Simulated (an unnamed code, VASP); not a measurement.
**TiSe2 in two plane-wave programs**

One calculation is typed for both programs; each brings its own data sets and cutoff. How far apart do they land? The cell is taken from a series of runs on this material, whose earlier steps may have relaxed, scaled, displaced or heated it; both programs get it as it stands.

Method: plane waves, with VASP 6.6.1 beside it; zone-centre phonons at PBE, in the unnamed code.

## (1) Starting point

The cell holds 3 atoms: 1 Ti and 2 Se. Its edges and angles: a = 3.563 Å, b = 3.563 Å, c = 30.460 Å, α = 90.0°, β = 90.0°, γ = 120.0°. Vacuum lies along c.

As a file:

```
Ti Se
1.0
     3.56344    0.00000    0.00000
    -1.78172    3.08603    0.00000
     0.00000    0.00000   30.46000
Ti Se
1 2
Direct
  0.33333 0.66667 0.32830
  0.66667 0.33333 0.38089
  0.66667 0.33333 0.27571
```

## (2) VASP: zone-centre phonons, PBE

Second derivatives magnify differences that forces hide, and they need a tight electronic threshold.

Lines of VASP's logs that name or quote its potential files are left out.

The input, INCAR:

```
SYSTEM = TiSe2
PREC = Accurate
ENCUT = 500
EDIFF = 1E-08
NELM = 120
ISMEAR = 0
SIGMA = 0.01
LREAL = .FALSE.
ALGO = Normal
GGA = PE
NBANDS = 18
LASPH = .TRUE.
LORBIT = 11
LWAVE = .FALSE.
LCHARG = .FALSE.
ISIF = 2
IBRION = 8
GGA_COMPAT = .FALSE.
EFERMI = MIDGAP
NELMDL = -8
KPAR = 2
```

The input, POSCAR:

```
TiSe2
1.0
    3.5634389776      0.0000000000      0.0000000000
   -1.7817194888      3.0860286794      0.0000000000
    0.0000000000      0.0000000000     30.4600000000
Ti Se
1 2
Direct
    0.3333333333      0.6666666667      0.3282994091
    0.6666666666      0.3333333334      0.3808933675
    0.6666666666      0.3333333334      0.2757054508
```

The input, KPOINTS:

```
Automatic mesh
0
Gamma
9 9 1
0 0 0
```

PAW data sets: Ti_sv and Se (PBE family, release 64).

Started as:

```
> mpirun -np 2 vasp_std
```

Numbers of over 12 decimals in the logs are rounded to 6 here.

The log of the run:

```text
[banner, memory and clock lines left out]
running    2 mpi-ranks, on    1 nodes
 distrk:  each k-point on    1 cores,    2 groups
 distr:  one band on    1 cores,    1 groups

 POSCAR found type information on POSCAR TiSe
 POSCAR found :  2 types and       3 ions
 LDA part: xc-table for (Slater+PW92), standard interpolation
 POSCAR, INCAR and KPOINTS ok, starting setup
 FFT: planning ... GRIDC
 FFT: planning ... GRID_SOFT
 FFT: planning ... GRID
 WAVECAR not read
 entering main loop
       N       E                     dE             d eps       ncg     rms          rms(c)
DAV:   1     0.169339801683E+03    0.16934E+03   -0.10097E+04   528   0.952E+02
DAV:   2     0.485911197898E+01   -0.16448E+03   -0.16122E+03   578   0.235E+02
DAV:   3    -0.199872187920E+02   -0.24846E+02   -0.24782E+02   804   0.838E+01
DAV:   4    -0.210107218625E+02   -0.10235E+01   -0.10208E+01   582   0.165E+01
DAV:   5    -0.211111597910E+02   -0.10044E+00   -0.10036E+00   670   0.384E+00
DAV:   6    -0.211120343167E+02   -0.87453E-03   -0.87448E-03   592   0.484E-01
DAV:   7    -0.211120618346E+02   -0.27518E-04   -0.27517E-04   662   0.731E-02
DAV:   8    -0.211120620437E+02   -0.20912E-06   -0.20908E-06   600   0.735E-03    0.119E+01
DAV:   9    -0.204312285810E+02    0.68083E+00   -0.41995E+01   554   0.441E+01    0.164E+01
DAV:  10    -0.186330629556E+02    0.17982E+01   -0.53386E+01   576   0.423E+01    0.639E+00
DAV:  11    -0.178143463322E+02    0.81872E+00   -0.32274E+00   494   0.143E+01    0.142E+00
DAV:  12    -0.178256619287E+02   -0.11316E-01   -0.23439E-01   624   0.308E+00    0.122E+00
DAV:  13    -0.178185489667E+02    0.71130E-02   -0.52762E-02   520   0.193E+00    0.178E-01
DAV:  14    -0.178190043182E+02   -0.45535E-03   -0.33724E-03   518   0.530E-01    0.233E-01
[...]
DAV:  24    -0.178183342475E+02   -0.56110E-05   -0.50277E-07   492   0.440E-03    0.676E-04
DAV:  25    -0.178183356903E+02   -0.14429E-05   -0.49517E-08   458   0.162E-03    0.182E-04
DAV:  26    -0.178183376606E+02   -0.19703E-05   -0.50969E-08   432   0.658E-04    0.265E-04
DAV:  27    -0.178183378702E+02   -0.20957E-06   -0.49189E-09   414   0.495E-04    0.113E-04
DAV:  28    -0.178183386198E+02   -0.74965E-06   -0.14103E-08   374   0.410E-04    0.712E-05
DAV:  29    -0.178183387088E+02   -0.88994E-07    0.71082E-10   372   0.114E-04    0.297E-05
DAV:  30    -0.178183387743E+02   -0.65445E-07    0.89145E-10   334   0.690E-05    0.883E-06
DAV:  31    -0.178183387811E+02   -0.68812E-08    0.13024E-09   266   0.323E-05
   1 F= -.17818339E+02 E0= -.17818339E+02  d E =0.000000E+00
 Linear response reoptimize wavefunctions to high precision
DAV:   1    -0.178183387863E+02   -0.51214E-08    0.13283E-09   334   0.219E-05
DAV:   2    -0.178183387862E+02    0.34561E-10    0.13366E-09   262   0.699E-06
DAV:   3    -0.178183387862E+02    0.65484E-10    0.13440E-09   256   0.346E-06
 Linear response DOF=           4
 Linear response progress:
  Degree of freedom:   1/  4
       N       E                     dE             d eps       ncg     rms          rms(c)
RMM:   1    -0.724731579860E+00   -0.72473E+00    0.10594E+01  1506   0.131E+02
RMM:   2    -0.700615101065E+00    0.24116E-01   -0.28894E-01  2430   0.426E+00    0.215E-01
RMM:   3    -0.697602495565E+00    0.30126E-02   -0.21824E-02  2747   0.923E-01    0.113E-01
RMM:   4    -0.697704307725E+00   -0.10181E-03   -0.15853E-02  3053   0.473E-01    0.362E-02
RMM:   5    -0.699151092704E+00   -0.14468E-02   -0.98279E-04  3069   0.161E-01    0.151E-02
RMM:   6    -0.699696720484E+00   -0.54563E-03   -0.36003E-04  3179   0.731E-02    0.192E-03
RMM:   7    -0.699681063768E+00    0.15657E-04   -0.48354E-05  3437   0.278E-02    0.135E-03
RMM:   8    -0.699697146204E+00   -0.16082E-04   -0.35492E-05  3389   0.130E-02    0.132E-03
RMM:   9    -0.699729150431E+00   -0.32004E-04   -0.16692E-05  3269   0.630E-03    0.435E-04
RMM:  10    -0.699744703369E+00   -0.15553E-04   -0.72326E-06  3408   0.304E-03    0.132E-04
RMM:  11    -0.699741627891E+00    0.30755E-05   -0.63656E-06  3522   0.161E-03    0.117E-04
RMM:  12    -0.699745111132E+00   -0.34832E-05   -0.23726E-06  3349   0.863E-04    0.428E-05
RMM:  13    -0.699747578935E+00   -0.24678E-05   -0.27226E-06  3378   0.491E-04    0.189E-05
RMM:  14    -0.699746981705E+00    0.59723E-06   -0.13731E-06  3530   0.268E-04    0.129E-05
RMM:  15    -0.699747449797E+00   -0.46809E-06   -0.10949E-06  3353   0.152E-04    0.289E-06
RMM:  16    -0.699747597031E+00   -0.14723E-06   -0.75343E-07  3658   0.919E-05    0.173E-06
RMM:  17    -0.699747521952E+00    0.75079E-07   -0.48249E-07  3557   0.547E-05    0.214E-06
RMM:  18    -0.699747580227E+00   -0.58275E-07   -0.34263E-07  3228   0.354E-05    0.103E-06
RMM:  19    -0.699747580384E+00   -0.15664E-09   -0.27403E-07  2939   0.228E-05    0.115E-06
RMM:  20    -0.699747638261E+00   -0.57877E-07   -0.16861E-07  3070   0.165E-05    0.596E-07
RMM:  21    -0.699747600088E+00    0.38173E-07   -0.14372E-07  2795   0.118E-05    0.876E-07
RMM:  22    -0.699747600418E+00   -0.33043E-09   -0.89887E-08  2182   0.798E-06    0.101E-06
 first order change of Fermi-energy  -0.19191E-03
 force on displaced ion       1 direction 1 :  -6.884   0.003   0.000
 Linear response progress:
  Degree of freedom:   2/  4
       N       E                     dE             d eps       ncg     rms          rms(c)
RMM:   1    -0.816059308805E+00   -0.81606E+00    0.16087E+01   463   0.137E+02
RMM:   2    -0.784468505754E+00    0.31591E-01   -0.31952E-01   673   0.400E+00    0.262E-01
RMM:   3    -0.781170059526E+00    0.32984E-02   -0.25406E-02   727   0.890E-01    0.152E-01
RMM:   4    -0.781262607916E+00   -0.92548E-04   -0.18452E-02   768   0.441E-01    0.650E-02
RMM:   5    -0.781859651194E+00   -0.59704E-03   -0.11990E-03   868   0.146E-01    0.382E-02
RMM:   6    -0.782899363603E+00   -0.10397E-02   -0.29773E-04   813   0.779E-02    0.604E-03
RMM:   7    -0.782961631418E+00   -0.62268E-04   -0.10277E-04   877   0.316E-02    0.197E-03
RMM:   8    -0.782963954110E+00   -0.23227E-05   -0.66264E-05   927   0.160E-02    0.173E-03
RMM:   9    -0.782979322457E+00   -0.15368E-04   -0.19233E-05   918   0.990E-03    0.103E-03
RMM:  10    -0.783010545627E+00   -0.31223E-04   -0.68238E-06   886   0.621E-03    0.263E-04
RMM:  11    -0.783017389580E+00   -0.68440E-05   -0.49604E-06   879   0.435E-03    0.156E-04
RMM:  12    -0.783014651475E+00    0.27381E-05   -0.23526E-06   904   0.314E-03    0.797E-05
RMM:  13    -0.783014066922E+00    0.58455E-06   -0.15386E-06   911   0.248E-03    0.643E-05
RMM:  14    -0.783013596338E+00    0.47058E-06   -0.54186E-07   945   0.189E-03    0.809E-05
RMM:  15    -0.783014967131E+00   -0.13708E-05    0.39303E-08   881   0.150E-03    0.733E-05
 first order change of Fermi-energy  -0.47015E-04
 force on displaced ion       1 direction 3 :   0.000  -0.000 -10.501
 Linear response progress:
  Degree of freedom:   3/  4
       N       E                     dE             d eps       ncg     rms          rms(c)
RMM:   1    -0.800775811710E-01   -0.80078E-01    0.18938E-03  3634   0.140E+00
RMM:   2    -0.758401557893E-01    0.42374E-02   -0.45295E-03  2825   0.358E-01    0.717E-02
RMM:   3    -0.762139761086E-01   -0.37382E-03   -0.10905E-03  3363   0.135E-01    0.433E-02
RMM:   4    -0.767562311737E-01   -0.54226E-03   -0.32119E-04  3310   0.842E-02    0.780E-03
RMM:   5    -0.767186976389E-01    0.37534E-04   -0.90260E-05  3746   0.373E-02    0.509E-03
RMM:   6    -0.767151363391E-01    0.35613E-05   -0.16951E-05  3711   0.166E-02    0.246E-03
RMM:   7    -0.767267574464E-01   -0.11621E-04   -0.35652E-06  3641   0.862E-03    0.213E-03
RMM:   8    -0.767309073257E-01   -0.41499E-05   -0.13725E-06  3608   0.482E-03    0.103E-03
RMM:   9    -0.767357606716E-01   -0.48533E-05    0.76774E-07  3851   0.271E-03    0.252E-04
RMM:  10    -0.767355175947E-01    0.24308E-06    0.10866E-06  3919   0.136E-03    0.204E-04
RMM:  11    -0.767359298584E-01   -0.41226E-06   -0.12433E-09  3917   0.728E-04    0.586E-05
RMM:  12    -0.767358795015E-01    0.50357E-07    0.49014E-07  3971   0.407E-04    0.202E-05
RMM:  13    -0.767357762150E-01    0.10329E-06   -0.62800E-09  3892   0.223E-04    0.148E-05
RMM:  14    -0.767357930056E-01   -0.16791E-07    0.27737E-08  3948   0.126E-04    0.115E-05
RMM:  15    -0.767357960758E-01   -0.30702E-08    0.27523E-08  3967   0.752E-05    0.713E-06
 first order change of Fermi-energy   0.62223E-04
 force on displaced ion       2 direction 1 :  -2.091   0.003   0.003
 Linear response progress:
  Degree of freedom:   4/  4
       N       E                     dE             d eps       ncg     rms          rms(c)
RMM:   1    -0.125793351754E+00   -0.12579E+00    0.14333E-02  1021   0.149E+00
RMM:   2    -0.120872621999E+00    0.49207E-02   -0.43983E-03   858   0.337E-01    0.119E-01
RMM:   3    -0.121034421984E+00   -0.16180E-03   -0.92500E-04   828   0.215E-01    0.122E-01
RMM:   4    -0.120917192291E+00    0.11723E-03   -0.39726E-04   844   0.155E-01    0.517E-02
RMM:   5    -0.121004841626E+00   -0.87649E-04   -0.19560E-04   942   0.709E-02    0.201E-02
RMM:   6    -0.121037754199E+00   -0.32913E-04   -0.55411E-05   986   0.424E-02    0.111E-02
RMM:   7    -0.121025436598E+00    0.12318E-04   -0.16356E-05  1001   0.216E-02    0.374E-03
RMM:   8    -0.121028023471E+00   -0.25869E-05   -0.36877E-06  1024   0.970E-03    0.134E-03
RMM:   9    -0.121029497571E+00   -0.14741E-05   -0.13033E-06  1060   0.447E-03    0.868E-04
RMM:  10    -0.121030579393E+00   -0.10818E-05   -0.24193E-06  1009   0.250E-03    0.276E-04
RMM:  11    -0.121030389047E+00    0.19035E-06   -0.59820E-07  1052   0.120E-03    0.243E-04
RMM:  12    -0.121030557545E+00   -0.16850E-06   -0.94036E-07   933   0.844E-04    0.115E-04
RMM:  13    -0.121031096788E+00   -0.53924E-06   -0.64848E-07   978   0.559E-04    0.105E-04
RMM:  14    -0.121031439327E+00   -0.34254E-06   -0.16804E-07  1055   0.293E-04    0.634E-05
RMM:  15    -0.121031642202E+00   -0.20288E-06    0.39481E-07  1055   0.161E-04    0.362E-05
RMM:  16    -0.121031735237E+00   -0.93035E-07    0.26702E-08  1026   0.118E-04    0.109E-05
RMM:  17    -0.121031755316E+00   -0.20079E-07   -0.18956E-08  1021   0.795E-05    0.197E-05
RMM:  18    -0.121031803496E+00   -0.48179E-07    0.15025E-08  1013   0.497E-05    0.109E-05
RMM:  19    -0.121031811019E+00   -0.75232E-08    0.47996E-09  1010   0.322E-05    0.449E-06
 first order change of Fermi-energy  -0.25302E+00
 force on displaced ion       2 direction 3 :  -0.000  -0.000  -9.013
 Linear response finished
```

Parts of OUTCAR (step 2):

```text
ion  position               nearest neighbor table
   1  0.333  0.667  0.328-   3 2.61   3 2.61   3 2.61   2 2.61   2 2.61   2 2.61
   2  0.667  0.333  0.381-   1 2.61   1 2.61   1 2.61
   3  0.667  0.333  0.276-   1 2.61   1 2.61   1 2.61

  LATTYP: Found a hexagonal cell.
 ALAT       =     3.5634389776
 C/A-ratio  =     8.5479224399

 Subroutine GETGRP returns: Found 12 space group operations
 (whereof  6 operations were pure point group operations)

The static configuration has the point symmetry C_3v.
 The point group associated with its full space group is D_3h.

 Found     12 irreducible k-points:

   k-points           NKPTS =     12   k-points in BZ     NKDIM =     12   number of bands    NBANDS=     18

   dimension x,y,z NGX =    28 NGY =   28 NGZ =  224
   dimension x,y,z NGXF=    56 NGYF=   56 NGZF=  448

   ENCUT  =  500.0 eV  36.75 Ry    6.06 a.u.   6.50  6.50 55.54*2*pi/ulx,y,z

   NELECT =      24.0000    total number of electrons

 k-points in reciprocal lattice and weights: Automatic mesh
   0.00000000  0.00000000  0.00000000       0.012
   0.11111111  0.00000000  0.00000000       0.074
   0.22222222  0.00000000  0.00000000       0.074
   0.33333333 -0.00000000  0.00000000       0.074
   0.44444444  0.00000000  0.00000000       0.074
   0.11111111  0.11111111  0.00000000       0.074
   0.22222222  0.11111111  0.00000000       0.148
   0.33333333  0.11111111  0.00000000       0.148
   0.44444444  0.11111111  0.00000000       0.074
   0.22222222  0.22222222  0.00000000       0.074
   0.33333333  0.22222222  0.00000000       0.148
   0.33333333  0.33333333  0.00000000       0.025

 average (electrostatic) potential at core
       1 -85.2603       2 -61.3843       3 -61.3843

  Total       -1.2365032     -1.2365032      0.0547060      0.0000000      0.0000000     -0.0000000
  in kB       -5.9143450     -5.9143450      0.2616655      0.0000000      0.0000000     -0.0000000
  external PRESSURE =      -3.8556748 kB  Pullay stress =       0.0000000 kB

  energy-cutoff  :      500.00
  volume of cell :      334.96
      direct lattice vectors                 reciprocal lattice vectors
     3.563438978  0.000000000  0.000000000     0.280627789  0.162020529  0.000000000
    -1.781719489  3.086028679  0.000000000     0.000000000  0.324041059  0.000000000
     0.000000000  0.000000000 30.460000000     0.000000000  0.000000000  0.032829941

 POSITION                                       TOTAL-FORCE (eV/Angst)
 -----------------------------------------------------------------------------------
     -0.00000      2.05735     10.00000        -0.000000      0.000000      0.000000
      1.78172      1.02868     11.60201         0.000000     -0.000000      0.020862
      1.78172      1.02868      8.39799         0.000000     -0.000000     -0.020862
 -----------------------------------------------------------------------------------
    total drift:                                0.000001     -0.000001      0.000000

 Eigenvectors and eigenvalues of the dynamical matrix
 ----------------------------------------------------

   1 f  =    8.356333 THz    52.504388 2PiTHz  278.737262 cm-1    34.559000 meV
             X         Y         Z           dx          dy          dz
     -0.000000  2.057352 10.000000     0.000000    0.000000   -0.876142
      1.781719  1.028676 11.602012    -0.000000    0.000000    0.340863
      1.781719  1.028676  8.397988    -0.000000    0.000000    0.340863

   2 f  =    6.766110 THz    42.512725 2PiTHz  225.693148 cm-1    27.982371 meV
             X         Y         Z           dx          dy          dz
     -0.000000  2.057352 10.000000     0.876115    0.000001    0.000000
      1.781719  1.028676 11.602012    -0.340898   -0.000000   -0.000000
      1.781719  1.028676  8.397988    -0.340898   -0.000000    0.000000

   3 f  =    6.766110 THz    42.512725 2PiTHz  225.693148 cm-1    27.982371 meV
             X         Y         Z           dx          dy          dz
     -0.000000  2.057352 10.000000     0.000001   -0.876115    0.000000
      1.781719  1.028676 11.602012    -0.000000    0.340898    0.000000
      1.781719  1.028676  8.397988    -0.000000    0.340898   -0.000000

   4 f  =    6.290506 THz    39.524416 2PiTHz  209.828700 cm-1    26.015432 meV
             X         Y         Z           dx          dy          dz
     -0.000000  2.057352 10.000000     0.000000    0.000000    0.000000
      1.781719  1.028676 11.602012    -0.000000    0.000000    0.707107
      1.781719  1.028676  8.397988    -0.000000   -0.000000   -0.707107

   5 f  =    1.518246 THz     9.539420 2PiTHz   50.643232 cm-1     6.278958 meV
             X         Y         Z           dx          dy          dz
     -0.000000  2.057352 10.000000    -0.000000   -0.000000   -0.000000
      1.781719  1.028676 11.602012    -0.707107    0.000209   -0.000000
      1.781719  1.028676  8.397988     0.707107   -0.000209   -0.000000

   6 f  =    1.518246 THz     9.539420 2PiTHz   50.643232 cm-1     6.278958 meV
             X         Y         Z           dx          dy          dz
     -0.000000  2.057352 10.000000    -0.000000   -0.000000   -0.000000
      1.781719  1.028676 11.602012    -0.000209   -0.707107   -0.000000
      1.781719  1.028676  8.397988     0.000209    0.707107   -0.000000

   7 f/i=    0.001847 THz     0.011602 2PiTHz    0.061593 cm-1     0.007637 meV
             X         Y         Z           dx          dy          dz
     -0.000000  2.057352 10.000000     0.173110   -0.449950    0.000000
      1.781719  1.028676 11.602012     0.222448   -0.578192    0.000000
      1.781719  1.028676  8.397988     0.222448   -0.578192    0.000000

   8 f/i=    0.001847 THz     0.011602 2PiTHz    0.061593 cm-1     0.007637 meV
             X         Y         Z           dx          dy          dz
     -0.000000  2.057352 10.000000     0.449950    0.173110   -0.000000
      1.781719  1.028676 11.602012     0.578192    0.222448   -0.000000
      1.781719  1.028676  8.397988     0.578192    0.222448   -0.000000

   9 f/i=    0.002744 THz     0.017243 2PiTHz    0.091539 cm-1     0.011349 meV
             X         Y         Z           dx          dy          dz
     -0.000000  2.057352 10.000000    -0.000000   -0.000000   -0.482054
      1.781719  1.028676 11.602012    -0.000000   -0.000000   -0.619526
      1.781719  1.028676  8.397988    -0.000000   -0.000000   -0.619526

 ELASTIC MODULI CONTR FROM IONIC RELAXATION (kBar)
 Direction    XX          YY          ZZ          XY          YZ          ZX
 --------------------------------------------------------------------------------
 XX         -26.9785    -15.1419    -81.2247      0.0000      0.0000      0.0000
 YY         -15.1419    -26.9785    -81.2247     -0.0000     -0.0000      0.0000
 ZZ         -81.2247    -81.2247   -313.2662      0.0000      0.0000      0.0000
 XY           0.0000     -0.0000      0.0000     -5.9183     -0.0000     -0.0000
 YZ          -0.0000      0.0000      0.0000     -0.0000    -19.7642      0.0000
 ZX           0.0000      0.0000      0.0000     -0.0000      0.0000     -8.2775
 --------------------------------------------------------------------------------
```

(Continued in part 2 of 2.)

[Lines on the potential files, build, host, timing and source positions are cut from VASP's logs without a mark.]

[Logs are printed without paths, hosts, clocks, repeated set-up lines and the standing remarks that a program may print on its own settings, such as how far it seeks lower states.]

[Hosts, paths, dates, database ids (printed as entryN), source tags and the programs' standing remarks are cut or masked in the printed files.]
